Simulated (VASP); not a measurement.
**RPA total energies of MgO**

Aim: total energies of MgO from exact exchange and RPA correlation, beside cheaper functionals. The scan starts from a database cell, scaled to the smallest volume of the series. The cell is of the rock-salt type, one of the forms listed for this formula. The start is a computed cell from the Materials Project.

Calculated with VASP 6.6.1; LDA; plane waves and PAW (Mg_GW, O_GW), in the first sound run; inputs show where later runs differ.

This is a report of a sequence of runs, with most program output left out.

**1. The starting structure**

It takes space group Fm-3m (No. 225, cubic). Conventional cell: a = 4.079 Å, b = 4.079 Å, c = 4.079 Å, α = 90.00°, β = 90.00°, γ = 90.00°. Nearest to Mg lie 6 O at 2.04 Å. Nearest to O lie 6 Mg at 2.04 Å. Farther neighbours and most contacts between anions are not listed.

**2. Orbitals, volume ratio 0.92**

RPA gives no stress here, so the energy is scanned over volumes, at one cutoff and mesh. Volumes are given as ratios to a reference cell, and this first cell is that cell scaled to 0.92. Each point starts from LDA orbitals, tightly converged.

Input file INCAR:

```
SYSTEM = MgO
PREC = Accurate
ENCUT = 560
EDIFF = 1E-08
NELM = 100
ISMEAR = 0
SIGMA = 0.05
LREAL = .FALSE.
ALGO = Normal
GGA = CA
NBANDS = 10
LORBIT = 11
LWAVE = .TRUE.
LCHARG = .FALSE.
KPAR = 4
```

Input file POSCAR:

```
MgO
1.0
    0.0000000000      2.0395201231      2.0395201231
    2.0395201231      0.0000000000      2.0395201231
    2.0395201231      2.0395201231      0.0000000000
Mg O
1 1
Direct
    0.0000000000      0.0000000000      0.0000000000
    0.5000000000      0.5000000000      0.5000000000
```

Input file KPOINTS:

```
Automatic mesh
0
Gamma
7 7 7
0 0 0
```

The projector-augmented-wave data sets are Mg_GW and O_GW (LDA family, release 64).

Started as:

```bash
> mpirun -np 4 vasp_std
```

The job ended after 2.2 s (4 MPI ranks of Intel Xeon Platinum 8375C at 2.90GHz (Ice Lake), shared host; peak memory 0.46 GiB; 5.4 s of CPU time).

The gap is read on the k-mesh alone, so it is an upper bound where the band edges lie off the mesh.

A gap read on the k-mesh alone can miss the band edges.

This step gave:

| Property | Result |
| --- | --- |
| free energy (TOTEN) | -13.29 eV |
| Fermi energy | 3.942 eV |
| pressure | 10.81 GPa |
| gap on the k-mesh | 5.657 eV |
| least direct gap on the k-mesh | 5.657 eV |

**3. Exact exchange, volume ratio 0.92**

This step: Hartree-Fock energy on LDA orbitals; plane waves and PAW (Mg_GW, O_GW) (VASP 6.6.1).

The Hartree-Fock energy is evaluated once on these orbitals (ALGO = Eigenval, NELM = 1), without letting them relax. It uses the mesh of the correlation step, and the total energy is their sum.

Input file INCAR:

```
SYSTEM = MgO
PREC = Accurate
ENCUT = 560
ISMEAR = 0
SIGMA = 0.05
LREAL = .FALSE.
GGA = CA
NBANDS = 10
ALGO = Eigenval
NELM = 1
LHFCALC = .TRUE.
AEXX = 1
ALDAC = 0
AGGAC = 0
PRECFOCK = Normal
LWAVE = .FALSE.
LCHARG = .FALSE.
```

POSCAR is that of step 2.

KPOINTS is that of step 2.

The WAVECAR or CHGCAR of an earlier step is read.

Started as:

```bash
> mpirun -np 4 vasp_std
```

Elapsed: 37 s, on 4 MPI ranks; peak memory 0.46 GiB; 2.4 min of CPU time.

This step gave:

```yaml
free_energy_toten: -21.03 eV
```

The Hartree-Fock energy on these orbitals is -10.5137 eV an atom.

**4. Empty bands, volume ratio 0.92**

This step: LDA; plane waves and PAW (Mg_GW, O_GW) (VASP 6.6.1).

The next step needs empty bands that the ground-state run didn't converge, so the Hamiltonian is diagonalised exactly for NBANDS bands, in a single step. LOPTICS writes the k-derivatives of the orbitals (WAVEDER), which give the long-wavelength limit of the screening.

Input file INCAR:

```
SYSTEM = MgO
PREC = Accurate
ENCUT = 560
ISMEAR = 0
SIGMA = 0.05
LREAL = .FALSE.
GGA = CA
NBANDS = 528
ALGO = Exact
NELM = 1
LWAVE = .TRUE.
LCHARG = .FALSE.
LOPTICS = .TRUE.
NEDOS = 1000
CSHIFT = 0.1
```

POSCAR is that of step 3.

KPOINTS is that of step 3.

Started as:

```bash
> mpirun -np 4 vasp_std
```

Wall time 5.2 s (4 MPI ranks); peak memory 0.64 GiB.

WAVECAR now holds 528 bands for 8 electrons. Its independent-particle dielectric tensor has xx, yy, zz = 3.2, 3.2, 3.2 on this mesh, which isn't tested for convergence in mesh or bands and lacks local fields.

**5. RPA correlation, volume ratio 0.92**

This step: RPA correlation on LDA orbitals; plane waves and PAW (Mg_GW, O_GW) (VASP 6.6.1).

The RPA correlation energy follows from the response function on imaginary frequencies; VASP computes it for a row of response cutoffs and extrapolates.

Input file INCAR:

```
SYSTEM = MgO
PREC = Accurate
ENCUT = 560
ISMEAR = 0
SIGMA = 0.05
LREAL = .FALSE.
GGA = CA
NBANDS = 528
ALGO = ACFDT
ENCUTGW = 200
NOMEGA = 12
PRECFOCK = Fast
LWAVE = .FALSE.
LCHARG = .FALSE.
```

POSCAR is that of step 4.

KPOINTS is that of step 4.

Started as:

```bash
> mpirun -np 4 vasp_std
```

Elapsed: 4.5 min, on 4 MPI ranks; peak memory 2.3 GiB; 18 min of CPU time.

This step gave:

| Quantity | Value |
| --- | --- |
| RPA correlation energy | -12.00 eV |

Extrapolated by the program to an infinite response cutoff, the correlation energy is -5.9991 eV an atom. With exact exchange the total is -16.5128 eV an atom.

**6. Comparison: r2SCAN, volume ratio 0.92**

This step: r2SCAN; plane waves and PAW (Mg_GW, O_GW) (VASP 6.6.1).

For comparison the same cell is computed with r2SCAN.

Input file INCAR:

```
SYSTEM = MgO
PREC = Accurate
ENCUT = 560
EDIFF = 1E-06
NELM = 100
ISMEAR = 0
SIGMA = 0.05
LREAL = .FALSE.
ALGO = Normal
METAGGA = R2SCAN
LASPH = .TRUE.
NBANDS = 10
LWAVE = .FALSE.
LCHARG = .FALSE.
KPAR = 4
```

POSCAR is that of step 5.

KPOINTS is that of step 5.

Started as:

```bash
> mpirun -np 4 vasp_std
```

It took 6.8 s on 4 MPI ranks; peak memory 0.51 GiB.

The PAW data sets were made with LDA, a small mismatch for this functional.

This step gave:

```yaml
free_energy_toten: -54.0480 eV
fermi_energy: 3.840 eV
pressure: 15.65 GPa
gap_on_the_k_mesh: 6.612 eV
least_direct_gap_on_the_k_mesh: 6.612 eV
```

Its energy is -27.0240 eV an atom, on a zero of its own.

**7. Orbitals for comparison: HSE06, volume ratio 0.92**

This step: LDA; plane waves and PAW (Mg_GW, O_GW) (VASP 6.6.1).

A hybrid converges faster from good orbitals, so a cheap LDA run writes WAVECAR first.

Input file INCAR:

```
SYSTEM = MgO
PREC = Accurate
ENCUT = 560
EDIFF = 1E-05
NELM = 100
ISMEAR = 0
SIGMA = 0.05
LREAL = .FALSE.
ALGO = Normal
GGA = CA
NBANDS = 10
LORBIT = 11
LWAVE = .TRUE.
LCHARG = .FALSE.
KPAR = 4
```

POSCAR is that of step 6.

KPOINTS is that of step 6.

Started as:

```bash
> mpirun -np 4 vasp_std
```

Wall time 2 s (4 MPI ranks); peak memory 0.46 GiB.

Numbers from this step:

```yaml
free_energy_toten: -13.29 eV
fermi_energy: 3.942 eV
pressure: 10.93 GPa
gap_on_the_k_mesh: 5.658 eV
least_direct_gap_on_the_k_mesh: 5.658 eV
```

The run ends at a pressure of 10.93 GPa.

**8. Comparison: HSE06, volume ratio 0.92**

This step: HSE06; plane waves and PAW (Mg_GW, O_GW) (VASP 6.6.1).

For comparison the same cell is computed with HSE06.

Input file INCAR:

```
SYSTEM = MgO
PREC = Accurate
ENCUT = 560
EDIFF = 1E-06
NELM = 100
ISMEAR = 0
SIGMA = 0.05
LREAL = .FALSE.
ALGO = Normal
LHFCALC = .TRUE.
AEXX = 0.25
GGA = PE
HFSCREEN = 0.2
LASPH = .TRUE.
NBANDS = 10
PRECFOCK = Fast
LWAVE = .FALSE.
LCHARG = .FALSE.
KPAR = 4
```

POSCAR is that of step 7.

KPOINTS is that of step 7.

The WAVECAR or CHGCAR of an earlier step is read.

Started as:

```bash
> mpirun -np 4 vasp_std
```

The job ended after 86 s (4 MPI ranks; peak memory 0.92 GiB).

This step gave:

```yaml
free_energy_toten: -14.20 eV
fermi_energy: 3 eV
gap_on_the_k_mesh: 7.525 eV
least_direct_gap_on_the_k_mesh: 7.525 eV
```

Its energy is -7.0982 eV an atom, on a zero of its own.

**9. Orbitals, volume ratio 0.96**

This step: LDA; plane waves and PAW (Mg_GW, O_GW) (VASP 6.6.1).

The same chain follows at a volume ratio of 0.96.

Input file INCAR:

```
SYSTEM = MgO
PREC = Accurate
ENCUT = 560
EDIFF = 1E-08
NELM = 100
ISMEAR = 0
SIGMA = 0.05
LREAL = .FALSE.
ALGO = Normal
GGA = CA
NBANDS = 10
LORBIT = 11
LWAVE = .TRUE.
LCHARG = .FALSE.
KPAR = 4
```

Input file POSCAR:

```
MgO
1.0
    0.0000000000      2.0686600618      2.0686600618
    2.0686600618      0.0000000000      2.0686600618
    2.0686600618      2.0686600618      0.0000000000
Mg O
1 1
Direct
    0.0000000000      0.0000000000      0.0000000000
    0.5000000000      0.5000000000      0.5000000000
```

KPOINTS is that of step 8.

Started as:

```bash
> mpirun -np 4 vasp_std
```

Run time: 2.6 s. Hardware: 4 MPI ranks; peak memory 0.45 GiB; 7.1 s of CPU time.

The run ends at a pressure of 2.19 GPa.

**10. Exact exchange, volume ratio 0.96**

This step: Hartree-Fock energy on LDA orbitals; plane waves and PAW (Mg_GW, O_GW) (VASP 6.6.1).

Exact exchange at this point.

Input file INCAR:

```
SYSTEM = MgO
PREC = Accurate
ENCUT = 560
ISMEAR = 0
SIGMA = 0.05
LREAL = .FALSE.
GGA = CA
NBANDS = 10
ALGO = Eigenval
NELM = 1
LHFCALC = .TRUE.
AEXX = 1
ALDAC = 0
AGGAC = 0
PRECFOCK = Normal
LWAVE = .FALSE.
LCHARG = .FALSE.
```

POSCAR is that of step 9.

KPOINTS is that of step 9.

The run starts from files that an earlier step left in the folder.

Started as:

```bash
> mpirun -np 4 vasp_std
```

Wall time 41 s (4 MPI ranks); peak memory 0.46 GiB.

The Hartree-Fock energy on these orbitals is -10.5349 eV an atom.

**11. Empty bands, volume ratio 0.96**

This step: LDA; plane waves and PAW (Mg_GW, O_GW) (VASP 6.6.1).

The empty bands are made again, for the run that follows.

Input file INCAR:

```
SYSTEM = MgO
PREC = Accurate
ENCUT = 560
ISMEAR = 0
SIGMA = 0.05
LREAL = .FALSE.
GGA = CA
NBANDS = 540
ALGO = Exact
NELM = 1
LWAVE = .TRUE.
LCHARG = .FALSE.
LOPTICS = .TRUE.
NEDOS = 1000
CSHIFT = 0.1
```

POSCAR is that of step 10.

KPOINTS is that of step 10.

Started as:

```bash
> mpirun -np 4 vasp_std
```

Elapsed: 6.8 s, on 4 MPI ranks; peak memory 0.64 GiB; 24 s of CPU time.

WAVECAR now holds 540 bands for 8 electrons.

**12. RPA correlation, volume ratio 0.96**

This step: RPA correlation on LDA orbitals; plane waves and PAW (Mg_GW, O_GW) (VASP 6.6.1).

RPA correlation at this point.

Input file INCAR:

```
SYSTEM = MgO
PREC = Accurate
ENCUT = 560
ISMEAR = 0
SIGMA = 0.05
LREAL = .FALSE.
GGA = CA
NBANDS = 540
ALGO = ACFDT
ENCUTGW = 200
NOMEGA = 12
PRECFOCK = Fast
LWAVE = .FALSE.
LCHARG = .FALSE.
```

POSCAR is that of step 11.

KPOINTS is that of step 11.

Started as:

```bash
> mpirun -np 4 vasp_std
```

The job ended after 4.8 min (4 MPI ranks; peak memory 2.3 GiB; 19 min of CPU time).

Extrapolated by the program to an infinite response cutoff, the correlation energy is -6.0248 eV an atom, -26 meV against the point before. With exact exchange the total is -16.5597 eV an atom.

**13. Comparison: r2SCAN, volume ratio 0.96**

This step: r2SCAN; plane waves and PAW (Mg_GW, O_GW) (VASP 6.6.1).

The comparison at this point.

Input file INCAR:

```
SYSTEM = MgO
PREC = Accurate
ENCUT = 560
EDIFF = 1E-06
NELM = 100
ISMEAR = 0
SIGMA = 0.05
LREAL = .FALSE.
ALGO = Normal
METAGGA = R2SCAN
LASPH = .TRUE.
NBANDS = 10
LWAVE = .FALSE.
LCHARG = .FALSE.
KPAR = 4
```

POSCAR is that of step 12.

KPOINTS is that of step 12.

Started as:

```bash
> mpirun -np 4 vasp_std
```

Elapsed: 7.8 s, on 4 MPI ranks; peak memory 0.5 GiB.

Its energy is -27.0496 eV an atom, on a zero of its own.

**14. Orbitals for comparison: HSE06, volume ratio 0.96**

This step: LDA; plane waves and PAW (Mg_GW, O_GW) (VASP 6.6.1).

Starting orbitals, as before.

Input file INCAR:

```
SYSTEM = MgO
PREC = Accurate
ENCUT = 560
EDIFF = 1E-05
NELM = 100
ISMEAR = 0
SIGMA = 0.05
LREAL = .FALSE.
ALGO = Normal
GGA = CA
NBANDS = 10
LORBIT = 11
LWAVE = .TRUE.
LCHARG = .FALSE.
KPAR = 4
```

POSCAR is that of step 13.

KPOINTS is that of step 13.

Started as:

```bash
> mpirun -np 4 vasp_std
```

Wall time 2.4 s (4 MPI ranks); peak memory 0.46 GiB; 6.7 s of CPU time.

The run ends at a pressure of 2.29 GPa.

**15. Comparison: HSE06, volume ratio 0.96**

This step: HSE06; plane waves and PAW (Mg_GW, O_GW) (VASP 6.6.1).

Input file INCAR:

```
SYSTEM = MgO
PREC = Accurate
ENCUT = 560
EDIFF = 1E-06
NELM = 100
ISMEAR = 0
SIGMA = 0.05
LREAL = .FALSE.
ALGO = Normal
LHFCALC = .TRUE.
AEXX = 0.25
GGA = PE
HFSCREEN = 0.2
LASPH = .TRUE.
NBANDS = 10
PRECFOCK = Fast
LWAVE = .FALSE.
LCHARG = .FALSE.
KPAR = 4
```

POSCAR is that of step 14.

KPOINTS is that of step 14.

The WAVECAR or CHGCAR of an earlier step is read.

Started as:

```bash
> mpirun -np 4 vasp_std
```

Elapsed: 84 s, on 4 MPI ranks; peak memory 0.89 GiB.

Its energy is -7.1251 eV an atom, on a zero of its own.

**16. Orbitals, volume ratio 0.99**

This step: LDA; plane waves and PAW (Mg_GW, O_GW) (VASP 6.6.1).

The same chain follows at a volume ratio of 0.99.

Input file INCAR:

```
SYSTEM = MgO
PREC = Accurate
ENCUT = 560
EDIFF = 1E-08
NELM = 100
ISMEAR = 0
SIGMA = 0.05
LREAL = .FALSE.
ALGO = Normal
GGA = CA
NBANDS = 10
LORBIT = 11
LWAVE = .TRUE.
LCHARG = .FALSE.
KPAR = 4
```

Input file POSCAR:

```
MgO
1.0
    0.0000000000      2.0899879577      2.0899879577
    2.0899879577      0.0000000000      2.0899879577
    2.0899879577      2.0899879577      0.0000000000
Mg O
1 1
Direct
    0.0000000000      0.0000000000      0.0000000000
    0.5000000000      0.5000000000      0.5000000000
```

KPOINTS is that of step 15.

Started as:

```bash
> mpirun -np 4 vasp_std
```

Elapsed: 2.2 s, on 4 MPI ranks; peak memory 0.47 GiB.

The run ends at a pressure of -3.17 GPa.

**17. Exact exchange, volume ratio 0.99**

This step: Hartree-Fock energy on LDA orbitals; plane waves and PAW (Mg_GW, O_GW) (VASP 6.6.1).

Input file INCAR:

```
SYSTEM = MgO
PREC = Accurate
ENCUT = 560
ISMEAR = 0
SIGMA = 0.05
LREAL = .FALSE.
GGA = CA
NBANDS = 10
ALGO = Eigenval
NELM = 1
LHFCALC = .TRUE.
AEXX = 1
ALDAC = 0
AGGAC = 0
PRECFOCK = Normal
LWAVE = .FALSE.
LCHARG = .FALSE.
```

POSCAR is that of step 16.

KPOINTS is that of step 16.

The run starts from files that an earlier step left in the folder.

Started as:

```bash
> mpirun -np 4 vasp_std
```

It took 35 s on 4 MPI ranks; peak memory 0.45 GiB; 2.3 min of CPU time.

The Hartree-Fock energy on these orbitals is -10.5371 eV an atom.

**18. Empty bands, volume ratio 0.99**

This step: LDA; plane waves and PAW (Mg_GW, O_GW) (VASP 6.6.1).

Input file INCAR:

```
SYSTEM = MgO
PREC = Accurate
ENCUT = 560
ISMEAR = 0
SIGMA = 0.05
LREAL = .FALSE.
GGA = CA
NBANDS = 560
ALGO = Exact
NELM = 1
LWAVE = .TRUE.
LCHARG = .FALSE.
LOPTICS = .TRUE.
NEDOS = 1000
CSHIFT = 0.1
```

POSCAR is that of step 17.

KPOINTS is that of step 17.

Started as:

```bash
> mpirun -np 4 vasp_std
```

Run time: 5.2 s. Hardware: 4 MPI ranks; peak memory 0.6 GiB; 18 s of CPU time.

WAVECAR now holds 560 bands for 8 electrons.

**19. RPA correlation, volume ratio 0.99**

This step: RPA correlation on LDA orbitals; plane waves and PAW (Mg_GW, O_GW) (VASP 6.6.1).

Input file INCAR:

```
SYSTEM = MgO
PREC = Accurate
ENCUT = 560
ISMEAR = 0
SIGMA = 0.05
LREAL = .FALSE.
GGA = CA
NBANDS = 560
ALGO = ACFDT
ENCUTGW = 200
NOMEGA = 12
PRECFOCK = Fast
LWAVE = .FALSE.
LCHARG = .FALSE.
```

POSCAR is that of step 18.

KPOINTS is that of step 18.

Started as:

```bash
> mpirun -np 4 vasp_std
```

Elapsed: 4.5 min, on 4 MPI ranks; peak memory 2.5 GiB.

Extrapolated by the program to an infinite response cutoff, the correlation energy is -6.0435 eV an atom, -19 meV against the point before. With exact exchange the total is -16.5806 eV an atom.

**20. Comparison: r2SCAN, volume ratio 0.99**

This step: r2SCAN; plane waves and PAW (Mg_GW, O_GW) (VASP 6.6.1).

Input file INCAR:

```
SYSTEM = MgO
PREC = Accurate
ENCUT = 560
EDIFF = 1E-06
NELM = 100
ISMEAR = 0
SIGMA = 0.05
LREAL = .FALSE.
ALGO = Normal
METAGGA = R2SCAN
LASPH = .TRUE.
NBANDS = 10
LWAVE = .FALSE.
LCHARG = .FALSE.
KPAR = 4
```

POSCAR is that of step 19.

KPOINTS is that of step 19.

Started as:

```bash
> mpirun -np 4 vasp_std
```

The job ended after 7 s (4 MPI ranks; peak memory 0.52 GiB).

Its energy is -27.0560 eV an atom, on a zero of its own.

**21. Orbitals for comparison: HSE06, volume ratio 0.99**

This step: LDA; plane waves and PAW (Mg_GW, O_GW) (VASP 6.6.1).

Input file INCAR:

```
SYSTEM = MgO
PREC = Accurate
ENCUT = 560
EDIFF = 1E-05
NELM = 100
ISMEAR = 0
SIGMA = 0.05
LREAL = .FALSE.
ALGO = Normal
GGA = CA
NBANDS = 10
LORBIT = 11
LWAVE = .TRUE.
LCHARG = .FALSE.
KPAR = 4
```

POSCAR is that of step 20.

KPOINTS is that of step 20.

Started as:

```bash
> mpirun -np 4 vasp_std
```

It took 2 s on 4 MPI ranks; peak memory 0.46 GiB.

The run ends at a pressure of -3.17 GPa.

**22. Comparison: HSE06, volume ratio 0.99**

This step: HSE06; plane waves and PAW (Mg_GW, O_GW) (VASP 6.6.1).

Input file INCAR:

```
SYSTEM = MgO
PREC = Accurate
ENCUT = 560
EDIFF = 1E-06
NELM = 100
ISMEAR = 0
SIGMA = 0.05
LREAL = .FALSE.
ALGO = Normal
LHFCALC = .TRUE.
AEXX = 0.25
GGA = PE
HFSCREEN = 0.2
LASPH = .TRUE.
NBANDS = 10
PRECFOCK = Fast
LWAVE = .FALSE.
LCHARG = .FALSE.
KPAR = 4
```

POSCAR is that of step 21.

KPOINTS is that of step 21.

The run starts from files that an earlier step left in the folder.

Started as:

```bash
> mpirun -np 4 vasp_std
```

It took 83 s on 4 MPI ranks; peak memory 0.91 GiB; 5.4 min of CPU time.

Its energy is -7.1325 eV an atom, on a zero of its own.

**23. Orbitals, volume ratio 1.02**

This step: LDA; plane waves and PAW (Mg_GW, O_GW) (VASP 6.6.1).

The same chain follows at a volume ratio of 1.02.

Input file INCAR:

```
SYSTEM = MgO
PREC = Accurate
ENCUT = 560
EDIFF = 1E-08
NELM = 100
ISMEAR = 0
SIGMA = 0.05
LREAL = .FALSE.
ALGO = Normal
GGA = CA
NBANDS = 10
LORBIT = 11
LWAVE = .TRUE.
LCHARG = .FALSE.
KPAR = 4
```

Input file POSCAR:

```
MgO
1.0
    0.0000000000      2.1108892239      2.1108892239
    2.1108892239      0.0000000000      2.1108892239
    2.1108892239      2.1108892239      0.0000000000
Mg O
1 1
Direct
    0.0000000000      0.0000000000      0.0000000000
    0.5000000000      0.5000000000      0.5000000000
```

KPOINTS is that of step 22.

Started as:

```bash
> mpirun -np 4 vasp_std
```

Wall time 2.4 s (4 MPI ranks); peak memory 0.45 GiB; 6 s of CPU time.

The run ends at a pressure of -7.75 GPa.

**24. Exact exchange, volume ratio 1.02**

This step: Hartree-Fock energy on LDA orbitals; plane waves and PAW (Mg_GW, O_GW) (VASP 6.6.1).

Input file INCAR:

```
SYSTEM = MgO
PREC = Accurate
ENCUT = 560
ISMEAR = 0
SIGMA = 0.05
LREAL = .FALSE.
GGA = CA
NBANDS = 10
ALGO = Eigenval
NELM = 1
LHFCALC = .TRUE.
AEXX = 1
ALDAC = 0
AGGAC = 0
PRECFOCK = Normal
LWAVE = .FALSE.
LCHARG = .FALSE.
```

POSCAR is that of step 23.

KPOINTS is that of step 23.

The run starts from files that an earlier step left in the folder.

Started as:

```bash
> mpirun -np 4 vasp_std
```

The job ended after 46 s (4 MPI ranks; peak memory 0.44 GiB; 2.9 min of CPU time).

The Hartree-Fock energy on these orbitals is -10.5295 eV an atom.

**25. Empty bands, volume ratio 1.02**

This step: LDA; plane waves and PAW (Mg_GW, O_GW) (VASP 6.6.1).

Input file INCAR:

```
SYSTEM = MgO
PREC = Accurate
ENCUT = 560
ISMEAR = 0
SIGMA = 0.05
LREAL = .FALSE.
GGA = CA
NBANDS = 576
ALGO = Exact
NELM = 1
LWAVE = .TRUE.
LCHARG = .FALSE.
LOPTICS = .TRUE.
NEDOS = 1000
CSHIFT = 0.1
```

POSCAR is that of step 24.

KPOINTS is that of step 24.

Started as:

```bash
> mpirun -np 4 vasp_std
```

Elapsed: 7.2 s, on 4 MPI ranks; peak memory 0.67 GiB.

WAVECAR now holds 576 bands for 8 electrons.

**26. RPA correlation, volume ratio 1.02**

This step: RPA correlation on LDA orbitals; plane waves and PAW (Mg_GW, O_GW) (VASP 6.6.1).

Input file INCAR:

```
SYSTEM = MgO
PREC = Accurate
ENCUT = 560
ISMEAR = 0
SIGMA = 0.05
LREAL = .FALSE.
GGA = CA
NBANDS = 576
ALGO = ACFDT
ENCUTGW = 200
NOMEGA = 12
PRECFOCK = Fast
LWAVE = .FALSE.
LCHARG = .FALSE.
```

POSCAR is that of step 25.

KPOINTS is that of step 25.

Started as:

```bash
> mpirun -np 4 vasp_std
```

The job ended after 8.3 min (4 MPI ranks; peak memory 2.6 GiB; 32 min of CPU time).

Extrapolated by the program to an infinite response cutoff, the correlation energy is -6.0621 eV an atom, -19 meV against the point before. With exact exchange the total is -16.5916 eV an atom.

(Continued in part 2 of 2.)

[Lines on the potential files, build, host, timing and source positions are cut from VASP's logs without a mark.]

[Logs are printed without paths, hosts, clocks, repeated set-up lines and the standing remarks that a program may print on its own settings, such as how far it seeks lower states.]

[Hosts, paths, dates, database ids (printed as entryN), source tags and the programs' standing remarks are cut or masked in the printed files.]

[Pressures printed for these runs are not shown converged in the cutoff: they can be off by several GPa and have the wrong sign.]
